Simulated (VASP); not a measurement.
Calculation: optB86b-vdW, VASP's PBE PAW potentials (set 64) (plane waves; VASP).

Input for VASP

**INCAR**
```
SYSTEM = HfS2
PREC = Accurate
ENCUT = 520
EDIFF = 1E-7
NELM = 100
ALGO = Normal
LREAL = .FALSE.
LASPH = .TRUE.
ISMEAR = -5
GGA = MK
PARAM1 = 0.1234
PARAM2 = 1.0
LUSE_VDW = .TRUE.
AGGAC = 0.0
LMAXMIX = 6
LWAVE = .FALSE.
LCHARG = .TRUE.
LORBIT = 11
NEDOS = 601
ISIF = 2
LEFG = .TRUE.
```

File KPOINTS:
```
Automatic
0
G
 8 8 5
0 0 0
```

**POSCAR**
```
HfS2
1
    1.8069111249    -3.1296616604    -0.0000000000
    1.8069111249     3.1296616604     0.0000000000
    0.0000000000     0.0000000000     5.8320117393
Hf S
1 2
Direct
  0.0000000000   0.0000000000   1.0000000000
  0.3333330000   0.6666670000   0.2492685843
  0.6666670000   0.3333330000   0.7507314157
```

POTCAR, in this order: Hf_pv S (PBE.64 set). Program: vasp_std.

### Question
Predict the energy per atom (σ→0).

### Answer

| Item | Value |
|---|---|
| energy per atom (σ→0) | -5.939 eV/atom |

OSZICAR:
```
...
DAV:   8    -0.178201979512E+02    0.43475E-01   -0.20942E-01  1487   0.301E+00    0.172E+00
DAV:   9    -0.178162966501E+02    0.39013E-02   -0.30980E-02  1662   0.111E+00    0.715E-01
DAV:  10    -0.178163835909E+02   -0.86941E-04   -0.28475E-03  1578   0.326E-01    0.310E-01
DAV:  11    -0.178164653664E+02   -0.81775E-04   -0.48859E-04  1665   0.143E-01    0.385E-01
DAV:  12    -0.178164227631E+02    0.42603E-04   -0.16855E-04  1543   0.728E-02    0.563E-02
DAV:  13    -0.178164236890E+02   -0.92592E-06   -0.73058E-06  1691   0.204E-02    0.112E-02
DAV:  14    -0.178164237620E+02   -0.73011E-07   -0.73163E-07  1685   0.582E-03
   1 F= -.17816424E+02 E0= -.17816424E+02  d E =0.000000E+00
```

The compound is HfS2 in the 1T layered structure. It was relaxed first.
